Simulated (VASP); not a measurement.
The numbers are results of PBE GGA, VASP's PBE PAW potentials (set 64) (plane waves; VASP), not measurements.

VASP ran on this input.

KPOINTS:
```
Automatic
0
Gamma
  10 10 10
```

File POSCAR:
```
Ca
3.9069590
  0.0017677644   0.7071057498   0.7071057498
  0.7088735142   0.0000000000   0.7088735142
  0.7071057498   0.7071057498   0.0017677644
Ca
1
Cartesian
  0.0000000000   0.0000000000   0.0000000000
```

**INCAR**
```
# general
SYSTEM = Ca
PREC   = Accurate
ENCUT  = 480
LREAL  = F   # projection in real space or not
LASPH  = T

# electronic loop
EDIFF  = 1E-7
NELM   = 100
ALGO   = Normal   # blocked Davidson

# smearing
ISMEAR = 1   # Methfessel-Paxton
SIGMA  = 0.1

# functional
GGA    = PE

# ions
ISIF   = 2   # forces and stress, cell fixed

# output
LWAVE  = F
LCHARG = F
```

POTCAR, in this order: Ca_sv (PBE.64 set). Program: vasp_std.

Output of the run:

### OSZICAR
```
       N       E                     dE             d eps       ncg     rms          rms(c)
DAV:   1     0.591199378145E+02    0.59120E+02   -0.49710E+03  3086   0.948E+02
DAV:   2    -0.708800020062E+00   -0.59829E+02   -0.59623E+02  3185   0.221E+02
DAV:   3    -0.190039939533E+01   -0.11916E+01   -0.11859E+01  4969   0.326E+01
DAV:   4    -0.194038877640E+01   -0.39989E-01   -0.39914E-01  4379   0.442E+00
DAV:   5    -0.194116814050E+01   -0.77936E-03   -0.77884E-03  5143   0.430E-01    0.222E+00
DAV:   6    -0.193357910970E+01    0.75890E-02   -0.11744E-02  4038   0.137E+00    0.135E+00
DAV:   7    -0.193142136983E+01    0.21577E-02   -0.16958E-02  3977   0.181E+00    0.103E-01
DAV:   8    -0.193100787149E+01    0.41350E-03   -0.20967E-03  3724   0.487E-01    0.211E-02
DAV:   9    -0.193102063228E+01   -0.12761E-04   -0.11893E-04  4736   0.881E-02    0.507E-03
DAV:  10    -0.193102088476E+01   -0.25248E-06   -0.77398E-06  4345   0.311E-02    0.109E-03
DAV:  11    -0.193102015337E+01    0.73139E-06   -0.36577E-07  4855   0.670E-03    0.561E-04
DAV:  12    -0.193102006867E+01    0.84702E-07   -0.29455E-08  2405   0.141E-03
   1 F= -.19310201E+01 E0= -.19310654E+01  d E =0.135997E-03
```

### OUTCAR
```
------------------------ aborting loop because EDIFF is reached ----------------------------------------
  FORCE on cell =-STRESS in cart. coord.  units (eV):
  Direction    XX          YY          ZZ          XY          YZ          ZX
  --------------------------------------------------------------------------------------
  Total        0.0065754      0.0061325      0.0065754      0.0000000      0.0000000     -0.0205181
  in kB        0.2498251      0.2329989      0.2498251      0.0000000      0.0000000     -0.7795604
  external PRESSURE =       0.2442164 kB  Pullay stress =       0.0000000 kB
  volume of cell :       42.17
      direct lattice vectors                 reciprocal lattice vectors
     0.006906583  2.762633173  2.762633173    -0.181440351  0.180986750  0.181440351
     2.769539756  0.000000000  2.769539756     0.180535412 -0.180986750  0.180535412
     2.762633173  2.762633173  0.006906583     0.181440351  0.180986750 -0.181440351
 POSITION                                       TOTAL-FORCE (eV/Angst)
 -----------------------------------------------------------------------------------
      0.00000      0.00000      0.00000         0.000000      0.000000     -0.000000
 -----------------------------------------------------------------------------------
    total drift:                               -0.000000     -0.000000     -0.000000
  FREE ENERGIE OF THE ION-ELECTRON SYSTEM (eV)
  ---------------------------------------------------
  free  energy   TOTEN  =        -1.9310200687 eV

  energy  without entropy=       -1.9311560659  energy(sigma->0) =       -1.93106540
```
(Selected blocks of OUTCAR.)

The compound is Ca in the fcc structure. This cell was strained or had an atom moved on purpose.
